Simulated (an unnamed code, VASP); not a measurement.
**Cross-check of Ga (linear Ga chain) between VASP and the unnamed code**

One calculation is typed for both programs; each brings its own data sets. How far apart do they land? The structure shown is the end of the unnamed-code relaxation below.

Program: the unnamed code. Level of theory: plane waves, with VASP 6.6.1 beside it; RPBE and r2SCAN. Results are calculated unless marked as measured.

In doubt: warnings of the run leave room for a lower electronic state (step 2), so energies may not be the lowest and differences between runs may mislead.

### Step 1. Starting point

The cell holds 1 atom: 1 Ga. Its edges and angles: a = 7.500 Å, b = 7.500 Å, c = 2.592 Å, α = 90.0°, β = 90.0°, γ = 90.0°. Vacuum lies along a and b. The structure's axis is c.

### Step 2. The unnamed code: relaxation, RPBE

The unnamed code runs on its default PAW (the set named soft_2) files.

This run makes the geometry at which the two programs are then compared.

Contents of input.yaml:

```yaml
crystal:
  lattice:
    - [7.5, 0.0, 0.0]
    - [0.0, 7.5, 0.0]
    - [0.0, 0.0, 2.2692]
  atoms:
    - { symbol: Ga, position: [0.5, 0.5, 0.0], spin: 0.5 }
magnetization:
  spin_polarized: true
kpoints:
  mp_grid: { grid: [1, 1, 36] }
scf:
  occupations: { method: fermi_dirac, width: 0.05 }
hamiltonian:
  xc: rpbe
relax:
  cell: { fix: [a, b, alpha, beta, gamma] }
  max_steps: 60
```

Run with:

```sh
$ dft run input.yaml --threads 4 --pin off --max-ram 8192MiB --backend cpu --events-out ev --progress --plain --runs-dir out
```

Numbers of over 12 decimals in the logs are rounded to 6 here.

What it wrote:

```text
Engine: dft, aarch64-unknown-linux-gnu
Pseudopotentials: kind: paw
Pseudopotential: Ga, paw, valence charge 13, recommended cutoff 420 eV (normal), Ga.paw
Functional definition: RPBE
  parameter kappa = 0.804
  parameter beta = 0.066725
  exchange = rpbe_x(kappa = kappa, mu = beta*pi^2/3)
  correlation = pbe_c(beta = beta)
Crystal: 1 atoms, lattice volume = 127.643 Å³
Basis set: ecut = 420 eV, 2511 PW (Γ), exchange–correlation on 108×108×32 points (8 copies of the dense FFT grid, shifted against one another)
Bands: 11, of which v1, the nominal top of the filled ones, is band 7 counted from 1 (6 counted from 0)
Symmetry: 16 space group operations
Space group: P4/mmm (ITA 123), of the structure as read, at distance tolerance 5.0e-5 Å
Magnetic group: BNS 123.339 (UNI 999), of the structure as read, at distance tolerance 5.0e-5 Å
k-points: 19 of 36
Non-local potential: Ga, projectors of the file, l = 0: 2, l = 1: 2, l = 2: 3, l = 3: 1
PAW form: soft (Blöchl's): semilocal exchange-correlation on the pseudo side does not see the compensation charge
PAW frozen core: Ga, regenerated for the run's functional, and the local potential with it (the file was generated under x = pbe(κ = 0.804, μ = 0.219515), c = pbe(β = 0.066725))
PAW one-centre angular grid: Ga, 590 points (default); XC on 64 Gauss nodes
Initial density: superposition of atomic densities (neutral atoms: chi_scale 0, normalization atom)
Starting moments: Σ|m| = 0.5 μB on 1 of 1 site
Initial wavefunctions: pseudopotential atomic-orbital guess
Functional: x = rpbe, c = pbe(β = 0.066725)
iter 1 solved again at ethr=2.19e-3 eV; its pass at ethr=3.10e-3 eV (dr2=2.85e-1 eV) is discarded
SCF iter   1: F=—  HF=-3787.433140 eV  |F-HF|=—  |Δ(HF+E_count)|=         —  Δρ=2.20e-2 (↑2.20e-2 ↓2.17e-2)  dr2=2.89e-1  dr2_m=4.98e-1  M=0.065 μB ∫|m|=0.065 μB  β_m=0.30  ethr=2.19e-3  ⟨swp⟩=1.0  Hψ=3330  notcnv=0
preconditioner: auto → LDOS  [metal: Δε(μ)=0.083 eV  Ē_g=17.435 eV  σ=0.050 eV  W_gap=0.39  n_scr=12 (ndim 8)  ℏωp=11.9 eV  f_vac=0.641  D(μ)=1.11/eV (n_scr^D=8)]
spin=Collinear: LDOS preconditioning applied to the charge; magnetization (m = ρ↑ − ρ↓) channel mixes plain (no charge-response kernel on spin).
SCF iter   2: F=—  HF=-3787.414360 eV  |F-HF|=—  |Δ(HF+E_count)|=   1.88e-2  Δρ=1.59e-2 (↑1.51e-2 ↓1.59e-2)  dr2=1.57e-1  dr2_m=2.49e-1  M=0.052 μB ∫|m|=0.052 μB  β_m=0.30  ethr=2.19e-3  ⟨swp⟩=1.9  Hψ=511  notcnv=0
SCF iter   3: F=—  HF=-3787.377519 eV  |F-HF|=—  |Δ(HF+E_count)|=   3.68e-2  Δρ=1.10e-2 (↑9.85e-3 ↓1.10e-2)  dr2=7.46e-3  dr2_m=1.24e-1  M=0.041 μB ∫|m|=0.042 μB  β_m=0.30  ethr=1.21e-3  ⟨swp⟩=2.1  Hψ=683  notcnv=0
SCF iter   4: F=—  HF=-3787.390469 eV  |F-HF|=—  |Δ(HF+E_count)|=   1.29e-2  Δρ=7.34e-3 (↑7.34e-3 ↓7.32e-3)  dr2=2.73e-3  dr2_m=6.20e-2  M=0.034 μB ∫|m|=0.034 μB  β_m=0.30  ethr=5.74e-5  ⟨swp⟩=2.5  Hψ=874  notcnv=0
SCF iter   5: F=—  HF=-3787.397211 eV  |F-HF|=—  |Δ(HF+E_count)|=   6.74e-3  Δρ=5.24e-3 (↑5.24e-3 ↓5.06e-3)  dr2=2.77e-4  dr2_m=3.10e-2  M=0.028 μB ∫|m|=0.028 μB  β_m=0.30  ethr=2.10e-5  ⟨swp⟩=2.0  Hψ=646  notcnv=0
SCF iter   6: F=—  HF=-3787.398863 eV  |F-HF|=—  |Δ(HF+E_count)|=   1.65e-3  Δρ=3.66e-3 (↑3.66e-3 ↓3.61e-3)  dr2=7.06e-5  dr2_m=1.55e-2  M=0.023 μB ∫|m|=0.024 μB  β_m=0.30  ethr=2.13e-6  ⟨swp⟩=2.0  Hψ=701  notcnv=0
SCF iter   7: F=—  HF=-3787.399787 eV  |F-HF|=—  |Δ(HF+E_count)|=   9.24e-4  Δρ=2.58e-3 (↑2.56e-3 ↓2.58e-3)  dr2=1.76e-6  dr2_m=7.72e-3  M=0.019 μB ∫|m|=0.020 μB  β_m=0.30  ethr=5.43e-7  ⟨swp⟩=2.8  Hψ=794  notcnv=0
Mixer restart at iter 7: flushing history
spin-set hold released at iteration 7 (site moments contracting): the magnetisation degrees of freedom join the quasi-Newton model from the next iteration; the mixer history was flushed
SCF iter   8: F=—  HF=-3787.400206 eV  |F-HF|=—  |Δ(HF+E_count)|=   4.19e-4  Δρ=1.82e-3 (↑1.81e-3 ↓1.82e-3)  dr2=9.87e-7  dr2_m=3.86e-3  M=0.016 μB ∫|m|=0.017 μB  β_m=0.65  ethr=1.35e-8  ⟨swp⟩=2.0  Hψ=675  notcnv=0
[...]
basis re-selected at this cell: Δ(F+E_penalty+E_count) = -2.529e-3 eV, ΔP = +0.033 GPa vs the last step (what re-selecting the basis moved, of the pressure what is left beyond the Pulay correction that the steps carried, after the strain that the cell walked since its last selection, with what the two solves' SCF thresholds leave and, on support functions, any second-order correction that the steps lacked; it is no measure of the basis error at this ecutwfc). The dense FFT grid was sized anew with the basis: this SCF ran on 54×54×18 points, the steps before it on 54×54×16, so part of this shift can come from that change (see relax.cell in the input reference). [rest of the remark cut]
Crystal: 1 atoms, lattice volume = 145.783 Å³
[...]
preconditioner: auto → none  [insulator: Δε(μ)=0.127 eV  Ē_g=16.196 eV  σ=0.050 eV  W_gap=0.54  n_scr=12 (ndim 8)  ℏωp=11.1 eV  f_vac=0.668  D(μ)=2.01/eV (n_scr^D=8)  ε∞_Penn≈1.5]
[...]
the starting moments were not kept: the SCF closed with an absolute magnetisation of 1.8e-5 μB, where they sum to 0.5 μB in size (1 site). That is at most 0.1 of that sum.
SCF 11 converged in 10 iterations: F = -3787.446349 eV  dr2 = 2.59e-16
relax step  11: F+E_penalty+E_count = -3787.44634893 eV  Δ(F+E_penalty+E_count) = -1.662e-4 eV  max|allowed force component| = 0.000e0 eV/Å  Δτ_max = 0.0000 Å  P = +0.111 GPa  Ω = 145.783 Å³  energy of the carried Pulay correction = -1.654e-5 eV  fix = [a, b, alpha, beta, gamma]  reactions: a +0.159, b +0.159 GPa  (10 SCF iters, accepted)
iter 1 solved again at ethr=3.64e-7 eV; its pass at ethr=3.10e-3 eV (dr2=4.74e-5 eV) is discarded
SCF iter   1: F=—  HF=-3787.445525 eV  |F-HF|=—  |Δ(HF+E_count)|=         —  Δρ=3.64e-5 (↑3.64e-5 ↓3.64e-5)  dr2=1.89e-7  dr2_m=2.64e-13  M=-0.000 μB ∫|m|=0.000 μB  β_m=0.30  ethr=3.64e-7  ⟨swp⟩=2.8  Hψ=3506  notcnv=0
preconditioner: auto → none  [insulator: Δε(μ)=0.127 eV  Ē_g=16.207 eV  σ=0.050 eV  W_gap=0.54  n_scr=12 (ndim 8)  ℏωp=11.1 eV  f_vac=0.667  D(μ)=2.00/eV (n_scr^D=8)  ε∞_Penn≈1.5]
SCF iter   2: F=—  HF=-3787.445946 eV  |F-HF|=—  |Δ(HF+E_count)|=   4.21e-4  Δρ=2.55e-5 (↑2.55e-5 ↓2.55e-5)  dr2=8.61e-8  dr2_m=3.04e-13  M=-0.000 μB ∫|m|=0.000 μB  β_m=0.58  ethr=1.45e-9  ⟨swp⟩=3.2  Hψ=732  notcnv=0
SCF iter   3: F=—  HF=-3787.446329 eV  |F-HF|=—  |Δ(HF+E_count)|=   3.83e-4  Δρ=3.17e-6 (↑3.17e-6 ↓3.16e-6)  dr2=2.88e-8  dr2_m=4.27e-13  M=-0.000 μB ∫|m|=0.000 μB  β_m=0.57  ethr=6.62e-10  ⟨swp⟩=3.7  Hψ=855  notcnv=0
SCF iter   4: F=—  HF=-3787.446325 eV  |F-HF|=—  |Δ(HF+E_count)|=   4.25e-6  Δρ=2.15e-6 (↑2.15e-6 ↓2.15e-6)  dr2=6.92e-9  dr2_m=4.41e-13  M=-0.000 μB ∫|m|=0.000 μB  β_m=0.79  ethr=2.22e-10  ⟨swp⟩=3.0  Hψ=704  notcnv=0
SCF iter   5: F=—  HF=-3787.446315 eV  |F-HF|=—  |Δ(HF+E_count)|=   9.96e-6  Δρ=4.13e-7 (↑3.91e-7 ↓4.13e-7)  dr2=2.95e-9  dr2_m=6.19e-13  M=-0.000 μB ∫|m|=0.000 μB  β_m=0.70  ethr=5.32e-11  ⟨swp⟩=3.0  Hψ=754  notcnv=0
SCF iter   6: F=—  HF=-3787.446316 eV  |F-HF|=—  |Δ(HF+E_count)|=   1.08e-6  Δρ=1.21e-7 (↑9.76e-8 ↓1.21e-7)  dr2=2.86e-10  dr2_m=6.84e-13  M=-0.000 μB ∫|m|=0.000 μB  β_m=0.83  ethr=2.27e-11  ⟨swp⟩=2.2  Hψ=506  notcnv=0
SCF iter   7: F=—  HF=-3787.446361 eV  |F-HF|=—  |Δ(HF+E_count)|=   4.48e-5  Δρ=1.91e-7 (↑1.78e-7 ↓1.91e-7)  dr2=3.86e-10  dr2_m=8.59e-13  M=-0.000 μB ∫|m|=0.000 μB  β_m=0.83  ethr=2.20e-12  ⟨swp⟩=3.4  Hψ=894  notcnv=0
SCF iter   8: F=—  HF=-3787.446361 eV  |F-HF|=—  |Δ(HF+E_count)|=  7.96e-10  Δρ=1.52e-7 (↑1.38e-7 ↓1.52e-7)  dr2=2.43e-10  dr2_m=8.98e-13  M=-0.000 μB ∫|m|=0.000 μB  β_m=0.91  ethr=2.20e-12  ⟨swp⟩=2.0  Hψ=482  notcnv=0
SCF iter   9: F=-3787.446361 eV  HF=-3787.446361 eV  |F-HF|=1.82e-12  |Δ(HF+E_count)|=   1.69e-9  Δρ=3.72e-8 (↑3.72e-8 ↓3.28e-8)  dr2=1.30e-12  dr2_m=1.35e-12  M=-0.000 μB ∫|m|=0.000 μB  ethr=1.00e-12  ⟨swp⟩=3.9  Hψ=1628  notcnv=0
the starting moments were not kept: the SCF closed with an absolute magnetisation of 3.9e-5 μB, where they sum to 0.5 μB in size (1 site). That is at most 0.1 of that sum.
SCF 12 converged in 9 iterations: F = -3787.446361 eV  dr2 = 1.30e-12
relax step  12: F+E_penalty+E_count = -3787.44636087 eV  Δ(F+E_penalty+E_count) = -1.194e-5 eV  max|allowed force component| = 0.000e0 eV/Å  Δτ_max = 0.0000 Å  P = +0.111 GPa  Ω = 145.783 Å³  fix = [a, b, alpha, beta, gamma]  reactions: a +0.158, b +0.158 GPa  stress off target by 1.57e-2 GPa on what of the cell is left free  SCF on the basis re-selected at this cell (its energy is not comparable with the rows above)  (9 SCF iters)
basis re-selected at this cell: Δ(F+E_penalty+E_count) = -1.194e-5 eV, ΔP = -0.000 GPa vs the last step (what re-selecting the basis moved, of the pressure what is left beyond the Pulay correction that the steps carried, after the strain that the cell walked since its last selection, with what the two solves' SCF thresholds leave and, on support functions, any second-order correction that the steps lacked; it is no measure of the basis error at this ecutwfc). This SCF's stress stands 1.57e-2 GPa from its target on what of the cell is left free (relax.cell.stress_tol is 5.00e-2 GPa) and its largest allowed force component is 0.00e0 eV/Å (relax.f_tol is 1.00e-2 eV/Å): [rest of the remark cut]
SCF converged after 9 iterations
Magnetization: -0.0000 μB (6.5000 up, 6.5000 down)
Absolute magnetization: 0.0000 μB (∫|ρ↑−ρ↓|, with the PAW one-centre terms)
Spin contamination: 0.0000 ħ² per cell (⟨S²⟩ above its minimum at these occupations)
Per-site moments (μB) at R_I (Å): [(-8.70249739524796e-6, 1.069078)]
Free energy (F): -3787.446361 eV
Harris-Foulkes:  -3787.446361 eV  (|F-HF|=1.82e-12)
Internal energy: -3787.429320 eV  (E = F + TS)
E sigma→0 (E₀):  -3787.437840 eV
Entropy (-TS):   -0.017041 eV (-17.041 meV/atom)
Fermi energy:    -1.793481 eV
--- Per-component energies (eV) ---
  E_band       = -184.959599
  E_kinetic    = 113.001142
  E_local      = -3582.153207  (includes V_loc(G=0)·N_el)
  E_nonlocal   = 420.237433
  E_hartree    = 1660.176383
  E_xc         = -68.193252
  E_vxc        = -55.796930  (∫ρ·V_xc dr)
  E_paw        = -1988.703061  (= ΣΔE_a)
  E_vpaw       = -400.600710  (= ΣTr[D̂ρ^β])
  E_aug_tail   = -0.000115  (compensation charges beyond the density's cutoff)
  E_ewald      = -341.670574
  E_core_change = -0.124070  (= ΣΔE_core)
  E_smearing   = -0.017041  (= −TS)
  E_closure    = 0.000000  (closes the sum)
  Σ components = -3787.446361   (vs F -3787.446361, Δ=0.00e0)
--- Forces (eV/Å), atoms counted from 1 ---
  atom   1  Ga     0.00000000     0.00000000     0.00000000
  max |Σ_I F_I| component: 1.01e-28 eV/Å
--- Stress (GPa, compression-positive) ---
        0.158382       0.000000       0.000000
        0.000000       0.158382       0.000000
        0.000000       0.000000       0.015682
  P = ⅓ Tr σ = 0.1108 GPa (1.108 kbar)
--- Relaxed structure (10 steps of the walk, 10 accepted, 2 SCFs on fresh bases) ---
  F+E_penalty+E_count = -3787.44636087 eV   max|allowed force component| = 0.000e0 eV/Å   (the final SCF, on the basis selected at the relaxed cell)
  cell:  # Å, volume = 145.7833 Å³
    - [7.5, 0.0, 0.0]
    - [0.0, 7.5, 0.0]
    - [0.0, 0.0, 2.591704]
  atoms:
    - { symbol: Ga, position: [0.5, 0.5, 0.0] }
```

The job ended after 17 s (4 threads of Arm Neoverse V1, shared host).

Reading the cycles: dr2 is the Hartree energy of the density residual (eV), the measure of convergence; HF is the Harris–Foulkes estimate of the energy, which meets the free energy F at convergence.

### Step 3. VASP: single point, RPBE

The same cell, functional, mesh and smearing now go to VASP, with its own data sets.

Lines of VASP's logs that name or quote its potential files are left out.

Contents of INCAR:

```
SYSTEM = Ga
PREC = Accurate
ENCUT = 500
EDIFF = 1E-06
NELM = 200
ISMEAR = -1
SIGMA = 0.05
LREAL = .FALSE.
ALGO = Normal
GGA = RP
NBANDS = 13
ISPIN = 2
MAGMOM = -0
LORBIT = 11
LWAVE = .FALSE.
LCHARG = .FALSE.
ISIF = 2
LASPH = .TRUE.
GGA_COMPAT = .FALSE.
KPAR = 2
```

Contents of POSCAR:

```
Ga
1.0
    7.5000000000      0.0000000000      0.0000000000
    0.0000000000      7.5000000000      0.0000000000
    0.0000000000      0.0000000000      2.5917036846
Ga
1
Direct
    0.5000000000      0.5000000000      0.0000000000
```

Contents of KPOINTS:

```
Automatic mesh
0
Gamma
1 1 36
0 0 0
```

PAW data sets: Ga_d (PBE family, release 64).

Run with:

```sh
$ mpirun -np 2 vasp_std
```

What it wrote:

```text
[banner, memory and clock lines left out]
running    2 mpi-ranks, on    1 nodes
 distrk:  each k-point on    1 cores,    2 groups
 distr:  one band on    1 cores,    1 groups

 POSCAR found type information on POSCAR Ga
 POSCAR found :  1 types and       1 ions
|                                                                             |
|               ----> ADVICE to this user running VASP <----                  |
|                                                                             |
|     You enforced a specific xc type in the INCAR file but a different       |
|     [... a line on the potential file left out ...]
|     I HOPE YOU KNOW WHAT YOU ARE DOING!                                     |
|                                                                             |

 LDA part: xc-table for (Slater+PW92), standard interpolation
 POSCAR, INCAR and KPOINTS ok, starting setup
 FFT: planning ... GRIDC
 FFT: planning ... GRID_SOFT
 FFT: planning ... GRID
 WAVECAR not read
 entering main loop
       N       E                     dE             d eps       ncg     rms          rms(c)
DAV:   1     0.495941623363E+02    0.49594E+02   -0.56017E+03   988   0.775E+02
DAV:   2     0.157987031456E+01   -0.48014E+02   -0.45856E+02  1157   0.178E+02
DAV:   3    -0.139510154391E+01   -0.29750E+01   -0.29561E+01  1198   0.476E+01
DAV:   4    -0.146016824853E+01   -0.65067E-01   -0.65035E-01  1349   0.753E+00
DAV:   5    -0.146112244440E+01   -0.95420E-03   -0.95413E-03  1223   0.767E-01    0.105E+00
DAV:   6    -0.142954584056E+01    0.31577E-01   -0.11305E-02  1043   0.854E-01    0.632E-01
DAV:   7    -0.140191034331E+01    0.27635E-01   -0.39085E-02  1038   0.120E+00    0.101E-01
DAV:   8    -0.139871441530E+01    0.31959E-02   -0.35733E-03  1028   0.493E-01    0.382E-02
DAV:   9    -0.139775345984E+01    0.96096E-03   -0.85040E-04  1023   0.279E-01    0.219E-02
DAV:  10    -0.139758299304E+01    0.17047E-03   -0.51823E-05  1036   0.434E-02    0.126E-02
DAV:  11    -0.139757159258E+01    0.11400E-04   -0.40620E-05   998   0.332E-02    0.761E-03
DAV:  12    -0.139762914282E+01   -0.57550E-04   -0.10455E-05  1013   0.152E-02    0.232E-03
DAV:  13    -0.139766772004E+01   -0.38577E-04   -0.79912E-06   988   0.151E-02    0.159E-03
DAV:  14    -0.139767142243E+01   -0.37024E-05   -0.45611E-06  1013   0.113E-02    0.583E-04
DAV:  15    -0.139767132649E+01    0.95944E-07   -0.66858E-07  1163   0.532E-03
   1 F= -.13976713E+01 E0= -.13891355E+01  d E =-.170717E-01  mag=    -0.0000
```

(Part 1 of 2 ends here.)

[Lines on the potential files, build, host, timing and source positions are cut from VASP's logs without a mark.]

[Logs are printed without paths, hosts, clocks, repeated set-up lines and the standing remarks that a program may print on its own settings, such as how far it seeks lower states.]

[Hosts, paths, dates, database ids (printed as entryN), source tags and the programs' standing remarks are cut or masked in the printed files.]

[VASP runs that did not converge can be left out without a line of their own.]
